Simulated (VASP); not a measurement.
# Which magnetic order does CuSiO3 take?, part 2 of 4

Is CuSiO3 a ferromagnet or an antiferromagnet at this level? The start is a computed cell from the Materials Project.

VASP 6.6.1, plane waves and PAW; the level of theory is named at each step.

Still holding for the runs below: The magnetic state follows from one typed start and may not be the lowest.

So far: The structure; Magnetic order, 10 atoms, start order ferro.

## Step 2: Magnetic order, 10 atoms, start order ferro (continued)

Level of this step: PBEsol, DFT+U (Cu d 6 eV), spin-polarised, from parallel moments; plane waves and PAW (Si, Cu, O) (VASP).

Valence density in the ac plane at fractional y = 0.500, with atoms of Si and O within 0.2 Å of it. It is the smooth field of the valence electrons, not physical close to the nuclei.

Values in e/Å³, 7 rows by 16 columns, each cell a mean:
```
0.1 0.0 0.1 0.2 0.2 0.1 0.0 0.0 0.1 0.4 0.5 0.2 0.1 0.4 0.4 0.2
0.2 0.0 0.0 0.0 0.0 0.0 0.0 0.1 1.0 4.2 2.7 0.6 0.4 1.7 4.4 2.1
0.2 0.1 0.0 0.0 0.0 0.0 0.1 0.1 1.0 4.0 2.4 0.4 0.2 1.3 4.2 2.0
0.3 0.8 0.5 0.1 0.1 0.3 0.8 0.5 0.2 0.3 0.2 0.1 0.0 0.2 0.3 0.3
1.3 5.4 3.2 0.5 0.3 1.8 5.6 2.6 0.3 0.1 0.0 0.0 0.0 0.0 0.0 0.1
0.6 2.6 1.8 0.5 0.3 1.2 2.7 1.3 0.2 0.0 0.0 0.1 0.1 0.0 0.0 0.1
0.1 0.2 0.3 0.2 0.1 0.3 0.2 0.1 0.0 0.0 0.1 0.2 0.2 0.1 0.1 0.0
```
Columns run along a (9.0 Å), rows up along c (4.9 Å). Atoms in or near the plane, at fractional coordinates: Si at (0.75, 0.88), Si at (0.25, 0.12), O at (0.60, 0.70), O at (0.40, 0.30), O at (0.90, 0.70), O at (0.10, 0.30).

The largest moment at the end is 0.74 μB, and the moments of the cell sum to 2.00 μB.

## Step 3: Magnetic order, 20 atoms, start order antiferro q=(0,0,1/2)

This step: PBEsol, DFT+U (Cu d 6 eV), spin-polarised, from moments of both signs; plane waves and PAW (Si, Cu, O) (VASP 6.6.1).

System of this step: CuSiO3. Symmetry: Pmma, No. 51, orthorhombic system. The conventional cell has a = 8.958 Å, b = 2.860 Å, c = 4.918 Å, α = 90.00°, β = 90.00°, γ = 90.00°. Nearest to Si lie 4 O at 1.64 to 1.67 Å. Cu has 4 O at 1.93 Å nearest. Nearest to O lie 1 Si at 1.64 Å and 2 Cu at 1.93 Å. Nearest to O lie 2 Si at 1.67 Å. Farther neighbours and most contacts between anions are not listed.

INCAR reads:

```
SYSTEM = CuSiO3
PREC = Normal
ENCUT = 480
EDIFF = 1E-06
NELM = 150
ISMEAR = -1
SIGMA = 0.02
LREAL = Auto
ALGO = Normal
GGA = PS
NBANDS = 86
ISPIN = 2
MAGMOM = 0 0 0 0 1 -1 1 -1 0 0 0 0 0 0 0 0 0 0 0 0
LDAU = .TRUE.
LDAUTYPE = 2
LDAUL = -1 2 -1
LDAUU = 0 6 0
LDAUJ = 0 0 0
LDAUPRINT = 1
LASPH = .TRUE.
LMAXMIX = 4
LORBIT = 11
LWAVE = .FALSE.
LCHARG = .TRUE.
KPAR = 4
AMIX = 0.2
BMIX = 1E-04
AMIX_MAG = 0.8
BMIX_MAG = 1E-04
```

POSCAR reads:

```
CuSiO3
1.0
    8.9581390000      0.0000000000      0.0000000000
    0.0000000000      2.8602530000      0.0000000000
    0.0000000000      0.0000000000      9.8364720000
Si Cu O
4 4 12
Direct
    0.7500000000      0.5000000000      0.4389295000
    0.7500000000      0.5000000000      0.9389295000
    0.2500000000      0.5000000000      0.0610705000
    0.2500000000      0.5000000000      0.5610705000
    0.5000000000      0.0000000000      0.2500000000
    0.5000000000      0.0000000000      0.7500000000
    0.0000000000      0.0000000000      0.2500000000
    0.0000000000      0.0000000000      0.7500000000
    0.5972540000      0.5000000000      0.3478285000
    0.5972540000      0.5000000000      0.8478285000
    0.4027460000      0.5000000000      0.1521715000
    0.4027460000      0.5000000000      0.6521715000
    0.9027460000      0.5000000000      0.3478285000
    0.9027460000      0.5000000000      0.8478285000
    0.0972540000      0.5000000000      0.1521715000
    0.0972540000      0.5000000000      0.6521715000
    0.2500000000      0.0000000000      0.4726160000
    0.2500000000      0.0000000000      0.9726160000
    0.7500000000      0.0000000000      0.0273840000
    0.7500000000      0.0000000000      0.5273840000
```

KPOINTS reads:

```
Automatic mesh
0
Gamma
4 10 3
0 0 0
```

The projector-augmented-wave data sets are Si, Cu and O (PBE family, release 64).

Command:

```console
$ mpirun -np 4 vasp_std
```

The program printed:

```text
[banner, memory and clock lines left out]
running    4 mpi-ranks, on    1 nodes
 distrk:  each k-point on    1 cores,    4 groups
 distr:  one band on    1 cores,    1 groups

 POSCAR found type information on POSCAR SiCuO
 POSCAR found :  3 types and      20 ions
 [... a notice as in an earlier step ...]

 LDA part: xc-table for (Slater+PW92), standard interpolation
 POSCAR, INCAR and KPOINTS ok, starting setup
 FFT: planning ... GRIDC
 FFT: planning ... GRID_SOFT
 FFT: planning ... GRID
 WAVECAR not read
 entering main loop
       N       E                     dE             d eps       ncg     rms          rms(c)
DAV:   1     0.177381426115E+04    0.17738E+04   -0.55226E+04 12404   0.173E+03
DAV:   2     0.226883802394E+03   -0.15469E+04   -0.14059E+04 13520   0.492E+02
DAV:   3    -0.115197611343E+03   -0.34208E+03   -0.32556E+03 13314   0.241E+02
DAV:   4    -0.150459787230E+03   -0.35262E+02   -0.34734E+02 18680   0.831E+01
DAV:   5    -0.151484456047E+03   -0.10247E+01   -0.10201E+01 19336   0.161E+01    0.342E+01
DAV:   6    -0.136749036967E+03    0.14735E+02   -0.35130E+01 19990   0.662E+01    0.194E+01
DAV:   7    -0.134073560106E+03    0.26755E+01   -0.23707E+01 21600   0.652E+01    0.103E+01
DAV:   8    -0.134262139602E+03   -0.18858E+00   -0.58307E+00 19184   0.417E+01    0.642E+00
DAV:   9    -0.134396081487E+03   -0.13394E+00   -0.52527E-01 20528   0.134E+01    0.300E+00
DAV:  10    -0.134403253242E+03   -0.71718E-02   -0.29383E-01 18768   0.144E+01    0.102E+00
DAV:  11    -0.134414187399E+03   -0.10934E-01   -0.13416E-01 19346   0.351E+00    0.470E-01
DAV:  12    -0.134416122389E+03   -0.19350E-02   -0.10952E-02 19992   0.851E-01    0.304E-01
DAV:  13    -0.134416756225E+03   -0.63384E-03   -0.71605E-03 20314   0.702E-01    0.148E-01
DAV:  14    -0.134416932543E+03   -0.17632E-03   -0.10004E-03 19904   0.365E-01    0.637E-02
DAV:  15    -0.134416976988E+03   -0.44445E-04   -0.26244E-04 19120   0.181E-01    0.292E-02
DAV:  16    -0.134416972378E+03    0.46101E-05   -0.10484E-04 19170   0.823E-02    0.147E-02
DAV:  17    -0.134416980325E+03   -0.79474E-05   -0.33134E-05 17032   0.347E-02    0.689E-03
DAV:  18    -0.134416981550E+03   -0.12248E-05   -0.37779E-06 12848   0.401E-02    0.474E-03
DAV:  19    -0.134416981985E+03   -0.43516E-06   -0.11426E-06  8080   0.102E-02
   1 F= -.13441698E+03 E0= -.13441698E+03  d E =-.643871E-12  mag=    -0.0000
```

Run time: 6 min. Hardware: 4 MPI ranks of AMD EPYC 7R43, shared host; peak memory 3.1 GiB.

OUTCAR, selected parts (step 3):

```text
  LATTYP: Found a simple orthorhombic cell.
 ALAT       =     2.8602530000
 B/A-ratio  =     3.1319393774
 C/A-ratio  =     3.4390216530

 Found     36 irreducible k-points:

   k-points           NKPTS =     36   k-points in BZ     NKDIM =     36   number of bands    NBANDS=     86

   dimension x,y,z NGX =    48 NGY =   16 NGZ =   54
   dimension x,y,z NGXF=    96 NGYF=   32 NGZF=  108

   ENCUT  =  480.0 eV  35.28 Ry    5.94 a.u.  16.00  5.11 17.57*2*pi/ulx,y,z

   NELECT =     132.0000    total number of electrons

atom =   5  type =  2  l = 2

 onsite density matrix

spin component  1

  1.0065  0.0298 -0.0000  0.0000 -0.0000
  0.0298  1.0106 -0.0000  0.0000 -0.0000
 -0.0000 -0.0000  0.9792  0.0017  0.0009
  0.0000  0.0000  0.0017  0.9732  0.0044
 -0.0000 -0.0000  0.0009  0.0044  0.9779

spin component  2

  0.6565 -0.3366  0.0000 -0.0000  0.0000
 -0.3366  0.6243  0.0000 -0.0000  0.0000
  0.0000  0.0000  0.9779  0.0024  0.0008
 -0.0000 -0.0000  0.0024  0.9701  0.0058
  0.0000  0.0000  0.0008  0.0058  0.9763

 occupancies and eigenvectors

  o =  0.3035  v =  0.0000  0.0000  0.0000  0.0000  0.0000  0.6900  0.7238 -0.0000  0.0000 -0.0000      0.0000  0.0000  0.0000  0.0000  0.0000  0.0000  0.0000  0.0000  0.0000  0.0000
  o =  0.9663  v =  0.0000  0.0000  0.0000  0.0000  0.0000  0.0000  0.0000  0.1410 -0.8584  0.4932      0.0000  0.0000  0.0000  0.0000  0.0000  0.0000  0.0000  0.0000  0.0000  0.0000
  o =  0.9705  v =  0.0000 -0.0000 -0.1239  0.8622 -0.4912  0.0000  0.0000  0.0000  0.0000  0.0000      0.0000  0.0000  0.0000  0.0000  0.0000  0.0000  0.0000  0.0000  0.0000  0.0000
  o =  0.9769  v =  0.0000  0.0000  0.0000  0.0000  0.0000  0.0000  0.0000  0.8269 -0.1719 -0.5355      0.0000  0.0000  0.0000  0.0000  0.0000  0.0000  0.0000  0.0000  0.0000  0.0000
  o =  0.9774  v =  0.0000  0.0000  0.0000  0.0000  0.0000 -0.7238  0.6900 -0.0000  0.0000 -0.0000      0.0000  0.0000  0.0000  0.0000  0.0000  0.0000  0.0000  0.0000  0.0000  0.0000
  o =  0.9782  v =  0.0000  0.0000 -0.8187  0.1909  0.5416  0.0000  0.0000  0.0000  0.0000  0.0000      0.0000  0.0000  0.0000  0.0000  0.0000  0.0000  0.0000  0.0000  0.0000  0.0000
  o =  0.9787  v = -0.7312  0.6821 -0.0000  0.0000 -0.0000  0.0000  0.0000  0.0000  0.0000  0.0000      0.0000  0.0000  0.0000  0.0000  0.0000  0.0000  0.0000  0.0000  0.0000  0.0000
  o =  0.9810  v =  0.0000  0.0000  0.0000  0.0000  0.0000  0.0000  0.0000 -0.5444 -0.4833 -0.6856      0.0000  0.0000  0.0000  0.0000  0.0000  0.0000  0.0000  0.0000  0.0000  0.0000
  o =  0.9817  v =  0.0000 -0.0000 -0.5607 -0.4692 -0.6822  0.0000  0.0000  0.0000  0.0000  0.0000      0.0000  0.0000  0.0000  0.0000  0.0000  0.0000  0.0000  0.0000  0.0000  0.0000
  o =  1.0384  v = -0.6821 -0.7312  0.0000 -0.0000  0.0000  0.0000  0.0000  0.0000  0.0000  0.0000      0.0000  0.0000  0.0000  0.0000  0.0000  0.0000  0.0000  0.0000  0.0000  0.0000

atom =   6  type =  2  l = 2

 onsite density matrix

spin component  1

spin component  2

  1.0065  0.0298 -0.0000  0.0000 -0.0000
  0.0298  1.0106  0.0000  0.0000 -0.0000
 -0.0000  0.0000  0.9792  0.0017  0.0009
  0.0000  0.0000  0.0017  0.9732  0.0044
 -0.0000 -0.0000  0.0009  0.0044  0.9779

 occupancies and eigenvectors

  o =  0.3035  v =  0.6900  0.7238 -0.0000  0.0000 -0.0000  0.0000  0.0000  0.0000  0.0000  0.0000      0.0000  0.0000  0.0000  0.0000  0.0000  0.0000  0.0000  0.0000  0.0000  0.0000
  o =  0.9663  v =  0.0000 -0.0000 -0.1410  0.8584 -0.4932  0.0000  0.0000  0.0000  0.0000  0.0000      0.0000  0.0000  0.0000  0.0000  0.0000  0.0000  0.0000  0.0000  0.0000  0.0000
  o =  0.9705  v =  0.0000  0.0000  0.0000  0.0000  0.0000  0.0000 -0.0000 -0.1239  0.8622 -0.4912      0.0000  0.0000  0.0000  0.0000  0.0000  0.0000  0.0000  0.0000  0.0000  0.0000
  o =  0.9769  v =  0.0000 -0.0000 -0.8269  0.1719  0.5355  0.0000  0.0000  0.0000  0.0000  0.0000      0.0000  0.0000  0.0000  0.0000  0.0000  0.0000  0.0000  0.0000  0.0000  0.0000
  o =  0.9774  v = -0.7238  0.6900 -0.0000  0.0000 -0.0000  0.0000  0.0000  0.0000  0.0000  0.0000      0.0000  0.0000  0.0000  0.0000  0.0000  0.0000  0.0000  0.0000  0.0000  0.0000
  o =  0.9782  v =  0.0000  0.0000  0.0000  0.0000  0.0000  0.0000 -0.0000 -0.8187  0.1909  0.5416      0.0000  0.0000  0.0000  0.0000  0.0000  0.0000  0.0000  0.0000  0.0000  0.0000
  o =  0.9787  v =  0.0000  0.0000  0.0000  0.0000  0.0000 -0.7312  0.6821 -0.0000  0.0000 -0.0000      0.0000  0.0000  0.0000  0.0000  0.0000  0.0000  0.0000  0.0000  0.0000  0.0000
  o =  0.9810  v =  0.0000  0.0000 -0.5444 -0.4833 -0.6856  0.0000  0.0000  0.0000  0.0000  0.0000      0.0000  0.0000  0.0000  0.0000  0.0000  0.0000  0.0000  0.0000  0.0000  0.0000
  o =  0.9817  v =  0.0000  0.0000  0.0000  0.0000  0.0000  0.0000  0.0000 -0.5607 -0.4692 -0.6822      0.0000  0.0000  0.0000  0.0000  0.0000  0.0000  0.0000  0.0000  0.0000  0.0000
  o =  1.0384  v =  0.0000  0.0000  0.0000  0.0000  0.0000 -0.6821 -0.7312  0.0000 -0.0000  0.0000      0.0000  0.0000  0.0000  0.0000  0.0000  0.0000  0.0000  0.0000  0.0000  0.0000

atom =   7  type =  2  l = 2

 onsite density matrix

spin component  1

  1.0065 -0.0298 -0.0000 -0.0000  0.0000
 -0.0298  1.0106  0.0000  0.0000  0.0000
 -0.0000  0.0000  0.9792 -0.0017  0.0009
 -0.0000  0.0000 -0.0017  0.9732 -0.0044
  0.0000  0.0000  0.0009 -0.0044  0.9779

spin component  2

[...]
70       7.3769      0.00000
     71       7.7655      0.00000
    ...

 k-point     2 :       0.2500    0.0000    0.0000
  band No.  band energies     occupation
    ...
     62       1.1831      1.00000
     63       1.4298      1.00000
     64       1.7191      1.00000
     65       2.0166      1.00000
     66       2.1803      1.00000
     67       4.8584      0.00000
     68       5.0028      0.00000
     69       5.9377      0.00000
     70       7.1364      0.00000
     71       7.8071      0.00000
    ...

 k-point     3 :       0.5000    0.0000    0.0000
  band No.  band energies     occupation
    ...
     62       1.1382      1.00000
     63       1.4765      1.00000
     64       1.4765      1.00000
     65       2.1011      1.00000
     66       2.1011      1.00000
     67       4.9310      0.00000
     68       4.9310      0.00000
     69       6.5141      0.00000
     70       6.5141      0.00000
     71       7.9106      0.00000
    ...

 k-point     4 :       0.0000    0.1000    0.0000
  band No.  band energies     occupation
    ...
     62       0.9926      1.00000
     63       1.5253      1.00000
     64       1.7216      1.00000
     65       1.7819      1.00000
     66       2.0449      1.00000
     67       4.6252      0.00000
     68       4.9174      0.00000
     69       6.1493      0.00000
     70       7.7352      0.00000
     71       8.1399      0.00000
    ...

  Total       -6.6906216    -11.2406644     -6.3593911      0.0000000      0.0000000      0.0000000
  in kB      -42.5319649    -71.4563713    -40.4263478      0.0000000      0.0000000      0.0000000
  external PRESSURE =     -51.4715613 kB  Pullay stress =       0.0000000 kB

  energy-cutoff  :      480.00
  volume of cell :      252.04
      direct lattice vectors                 reciprocal lattice vectors
     8.958139000  0.000000000  0.000000000     0.111630329  0.000000000  0.000000000
     0.000000000  2.860253000  0.000000000     0.000000000  0.349619422  0.000000000
     0.000000000  0.000000000  9.836472000     0.000000000  0.000000000  0.101662466

 POSITION                                       TOTAL-FORCE (eV/Angst)
 -----------------------------------------------------------------------------------
      6.71860      1.43013      4.31752        -0.000000      0.000000     -0.124996
      6.71860      1.43013      9.23575        -0.000000      0.000000     -0.124996
      2.23953      1.43013      0.60072        -0.000000      0.000000      0.124996
      2.23953      1.43013      5.51895        -0.000000      0.000000      0.124996
      4.47907      0.00000      2.45912        -0.000000      0.000000     -0.000000
      4.47907      0.00000      7.37735        -0.000000      0.000000     -0.000000
      0.00000      0.00000      2.45912        -0.000000      0.000000     -0.000000
      0.00000      0.00000      7.37735        -0.000000      0.000000     -0.000000
      5.35028      1.43013      3.42141        -0.194182      0.000000     -0.351804
      5.35028      1.43013      8.33964        -0.194182     -0.000000     -0.351804
      3.60785      1.43013      1.49683         0.194182      0.000000      0.351804
      3.60785      1.43013      6.41507         0.194182      0.000000      0.351804
      8.08692      1.43013      3.42141         0.194182     -0.000000     -0.351804
      8.08692      1.43013      8.33964         0.194182      0.000000     -0.351804
      0.87121      1.43013      1.49683        -0.194182      0.000000      0.351804
      0.87121      1.43013      6.41507        -0.194182     -0.000000      0.351804
      2.23953      0.00000      4.64887        -0.000000      0.000000      0.025094
      2.23953      0.00000      9.56711        -0.000000      0.000000      0.025094
      6.71860      0.00000      0.26936        -0.000000      0.000000     -0.025094
      6.71860      0.00000      5.18760        -0.000000      0.000000     -0.025094
 -----------------------------------------------------------------------------------
    total drift:                                0.000000     -0.000000     -0.000000

  FREE ENERGIE OF THE ION-ELECTRON SYSTEM (eV)
  ---------------------------------------------------
  free  energy   TOTEN  =      -134.4169819851 eV

  energy  without entropy=     -134.4169819851  energy(sigma->0) =     -134.41698199

 total charge
# of ion       s       p       d       tot
------------------------------------------
    1        0.655   0.964   0.000   1.618
    2        0.655   0.964   0.000   1.618
    3        0.655   0.964   0.000   1.618
    4        0.655   0.964   0.000   1.618
    5        0.362   0.396   9.131   9.889
    6        0.362   0.396   9.131   9.889
    7        0.362   0.396   9.131   9.889
    8        0.362   0.396   9.131   9.889
    9        1.548   3.561   0.000   5.109
   10        1.548   3.561   0.000   5.109
   11        1.548   3.561   0.000   5.109
   12        1.548   3.561   0.000   5.109
   13        1.548   3.561   0.000   5.109
   14        1.548   3.561   0.000   5.109
   15        1.548   3.561   0.000   5.109
   16        1.548   3.561   0.000   5.109
   17        1.553   3.598   0.000   5.150
   18        1.553   3.598   0.000   5.150
   19        1.553   3.598   0.000   5.150
   20        1.553   3.598   0.000   5.150
--------------------------------------------------
tot         22.658  48.317  36.524 107.499

 magnetization (x)
# of ion       s       p       d       tot
------------------------------------------
    1        0.002   0.007   0.000   0.009
    2       -0.002  -0.007   0.000  -0.009
    3        0.002   0.007   0.000   0.009
    4       -0.002  -0.007   0.000  -0.009
    5       -0.003  -0.001   0.742   0.738
    6        0.003   0.001  -0.742  -0.738
    7       -0.003  -0.001   0.742   0.738
    8        0.003   0.001  -0.742  -0.738
    9        0.011   0.093   0.000   0.104
   10       -0.011  -0.093   0.000  -0.104
   11        0.011   0.093   0.000   0.104
   12       -0.011  -0.093   0.000  -0.104
   13        0.011   0.093   0.000   0.104
   14       -0.011  -0.093   0.000  -0.104
   15        0.011   0.093   0.000   0.104
   16       -0.011  -0.093   0.000  -0.104
   17       -0.001  -0.015   0.000  -0.016
   18        0.001   0.015   0.000   0.016
   19       -0.001  -0.015   0.000  -0.016
   20        0.001   0.015   0.000   0.016
--------------------------------------------------
tot          0.000   0.000   0.000   0.000

[... 2 parts as in an earlier step ...]

[... 6 further parts left out ...]
[key lines of the parts left out:]
E-fermi :   2.7075
```

Numbers from this step:

| Item | Value |
| --- | --- |
| electronic cycles | 19 |
| electrons | 132 |
| free energy (TOTEN) | -134.4170 eV |
| Fermi energy | 2.708 eV |
| gap on the k-mesh | 2.155 eV |
| least direct gap on the k-mesh | 2.573 eV |

Spin moment in the PAW sphere by atom:

```
atom  spin moment in the PAW sphere (μB)
 Si1                               0.009
 Si2                              -0.009
 Si3                               0.009
 Si4                              -0.009
 Cu5                               0.738
 Cu6                              -0.738
 Cu7                               0.738
 Cu8                              -0.738
  O9                               0.104
 O10                              -0.104
 O11                               0.104
 O12                              -0.104
 O13                               0.104
 O14                              -0.104
 O15                               0.104
 O16                              -0.104
 O17                              -0.016
 O18                               0.016
 O19                              -0.016
 O20                               0.016
```

Force by atom:

```
atom  x (eV/Å)  y (eV/Å)  z (eV/Å)   size
 Si1     0.000     0.000    -0.125  0.125
 Si2     0.000     0.000    -0.125  0.125
 Si3     0.000     0.000     0.125  0.125
 Si4     0.000     0.000     0.125  0.125
 Cu5     0.000     0.000     0.000  0.000
 Cu6     0.000     0.000     0.000  0.000
 Cu7     0.000     0.000     0.000  0.000
 Cu8     0.000     0.000     0.000  0.000
  O9    -0.194     0.000    -0.352  0.402
 O10    -0.194     0.000    -0.352  0.402
 O11     0.194     0.000     0.352  0.402
 O12     0.194     0.000     0.352  0.402
 O13     0.194     0.000    -0.352  0.402
 O14     0.194     0.000    -0.352  0.402
 O15    -0.194     0.000     0.352  0.402
 O16    -0.194     0.000     0.352  0.402
 O17     0.000     0.000     0.025  0.025
 O18     0.000     0.000     0.025  0.025
 O19     0.000     0.000    -0.025  0.025
 O20     0.000     0.000    -0.025  0.025
```

(Continued in part 3 of 4.)

[Lines on the potential files, build, host, timing and source positions are cut from VASP's logs without a mark.]

[Logs are printed without paths, hosts, clocks, repeated set-up lines and the standing remarks that a program may print on its own settings, such as how far it seeks lower states.]

[Hosts, paths, dates, database ids (printed as entryN), source tags and the programs' standing remarks are cut or masked in the printed files.]

[Runs that stopped without an error message from VASP are left out.]

[In band tables of VASP the shares of atoms and orbitals are scaled to a sum of 1 inside the atoms' spheres.]
